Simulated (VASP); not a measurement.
Consider the following.

```xyz
3
Lattice="0.0000 3.6998 3.6998 3.6998 0.0000 3.6998 3.6998 3.6998 0.0000" Properties=species:S:1:pos:R:3 pbc="T T T"
K      1.8499     1.8499     1.8499
K      5.5498     5.5498     5.5498
S      0.0000     0.0000     0.0000
```

Computed with MS2 meta-GGA, VASP's PBE PAW potentials (set 64) (plane waves; VASP). Settings: 520 eV cut-off, 6×6×6 Γ-centred mesh, tetrahedra with Blöchl corrections, potentials K_sv S.

**Question.** Give the energies of bands 10 to 15 at the high-symmetry points, in eV from the valence-band maximum.

**Answer.** 
| band | Γ | X | U | L | W |
|---|---|---|---|---|---|
| 10 | -0.18 | -0.70 | -0.52 | -0.59 | -0.36 |
| 11 | -0.18 | 0.00 | -0.20 | -0.06 | -0.36 |
| 12 | -0.18 | 0.00 | -0.01 | -0.06 | -0.02 |
| 13 | 2.75 | 3.71 | 3.94 | 4.90 | 3.92 |
| 14 | 6.02 | 5.90 | 6.03 | 5.59 | 6.34 |
| 15 | 6.02 | 7.10 | 6.84 | 6.27 | 6.34 |

The gap is indirect, 2.75 eV, from the valence maximum at X to the conduction minimum at Γ.

The compound is K2S in the antifluorite structure. It was relaxed first.
